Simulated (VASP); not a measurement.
Input for VASP

**INCAR**
```
SYSTEM = AlB2
PREC = Accurate
ENCUT = 520
EDIFF = 1E-6
NELM = 100
ALGO = Normal
LREAL = .FALSE.
LASPH = .TRUE.
ISMEAR = 1
SIGMA = 0.1
GGA = PE
LWAVE = .FALSE.
LCHARG = .FALSE.
ISIF = 2
```

### KPOINTS
```
Automatic mesh
0
Gamma
9 9 7
0 0 0
```

POSCAR:
```
AlB2
1
    1.5351000000    -2.6588710000     0.0000000000
    1.5351000000     2.6588710000     0.0000000000
    0.0000000000     0.0000000000     3.3252000000
Al B
1 2
Direct
  0.0000000000   0.0000000000   0.0000000000
  0.3333330000   0.6666670000   0.5000000000
  0.6666670000   0.3333330000   0.5000000000
```

POTCAR, in this order: Al B (PBE.64 set). Program: vasp_gam.

Output

**standard output**
```
 POSCAR found type information on POSCAR AlB
 POSCAR found :  2 types and       3 ions
 Reading from existing POTCAR
 Reading from existing POTCAR
 LDA part: xc-table for (Slater+PW92), standard interpolation

 -----------------------------------------------------------------------------
|                                                                             |
|     EEEEEEE  RRRRRR   RRRRRR   OOOOOOO  RRRRRR      ###     ###     ###     |
|     E        R     R  R     R  O     O  R     R     ###     ###     ###     |
|     E        R     R  R     R  O     O  R     R     ###     ###     ###     |
|     EEEEE    RRRRRR   RRRRRR   O     O  RRRRRR       #       #       #      |
|     E        R   R    R   R    O     O  R   R                               |
|     E        R    R   R    R   O     O  R    R      ###     ###     ###     |
|     EEEEEEE  R     R  R     R  OOOOOOO  R     R     ###     ###     ###     |
|                                                                             |
|     You are using the Gamma-point-only version with more than one           |
|     k-point or some other non-Gamma k-point.                                |
|                                                                             |
|       ---->  I REFUSE TO CONTINUE WITH THIS SICK JOB ... BYE!!! <----       |
|                                                                             |
 -----------------------------------------------------------------------------
```

Problem. From input and log, find the fault in this run and mend it.

Solution. The cause: the Γ-only program was given a k-mesh. VASP stops with an error: You are using the Gamma-point-only version with more than one k-point or some other non-Gamma k-point. ----> I REFUSE TO CONTINUE WITH THIS SICK JOB ... BYE!!! <---- To mend it, run vasp_std.

The mended run (PBE GGA, plane waves, VASP's PBE PAW potentials (set 64)) converges, and its OSZICAR ends with
```
   1 F= -.17220883E+02 E0= -.17220797E+02  d E =-.256961E-03
```

The compound is AlB2 in the AlB2 type structure. The cell was not relaxed at this level.
